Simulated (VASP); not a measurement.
Input:

```xyz
3
Lattice="0.0000 2.9970 2.9970 2.9970 0.0000 2.9970 2.9970 2.9970 0.0000" Properties=species:S:1:pos:R:3 pbc="T T T"
Al     1.4985     1.4985     1.4985
Al     4.4955     4.4955     4.4955
Au     2.9970     0.0000     2.9970
```

Level of theory: PBEsol GGA, VASP's PBE PAW potentials (set 64) (plane waves; VASP). Numerical set-up: 480 eV cut-off, 14×14×14 Γ-centred mesh, first-order Methfessel-Paxton smearing of 0.10 eV, potentials Al Au.

Stress in GPa, positive for a compressed cell; the cube axes lie along x, y and z, and the ions stay on their sites.

```json
[
 {"strain": "none", "σxx": "0.41", "σyy": "0.41", "σzz": "0.41"},
 {"strain": "εxx = +0.5 %, εyy = +0.5 %", "σxx": "-0.84", "σyy": "-0.84", "σzz": "-0.59"},
 {"strain": "εxx = -0.5 %, εyy = -0.5 %", "σxx": "1.69", "σyy": "1.69", "σzz": "1.45"},
 {"strain": "εxx = +1.0 %, εyy = +1.0 %", "σxx": "-2.02", "σyy": "-2.02", "σzz": "-1.49"},
 {"strain": "εxx = -1.0 %, εyy = -1.0 %", "σxx": "3.03", "σyy": "3.03", "σzz": "2.56"},
 {"strain": "εxx = +1.5 %, εyy = +1.5 %", "σxx": "-3.15", "σyy": "-3.15", "σzz": "-2.32"},
 {"strain": "εxx = -1.5 %, εyy = -1.5 %", "σxx": "4.44", "σyy": "4.44", "σzz": "3.71"},
 {"strain": "εxx = +2.0 %, εyy = +2.0 %", "σxx": "-4.23", "σyy": "-4.23", "σzz": "-3.09"},
 {"strain": "εxx = -2.0 %, εyy = -2.0 %", "σxx": "5.93", "σyy": "5.93", "σzz": "4.92"}
]
```

Problem. Fit C11 and C12 to these rows, and predict the stress for εxx = -3.0 %, εyy = -3.0 %.

Solution. Least squares on Δσ_i = −C11 ε_i − C12 (ε_j + ε_k) over all components shown gives C11 = 153 GPa and C12 = 100 GPa, and so σxx, σyy, σzz = 8.01, 8.01, 6.44 GPa. The run gave 9.14, 9.14, 7.53 GPa; the difference holds the non-linear terms and numerical noise.

Left out are shears, moved atoms, failed runs and, from the fit, strains over 2.5 %.

The compound is AuAl2 in the fluorite structure. The electron count is odd and the run is not spin-polarised, which forces a metal.
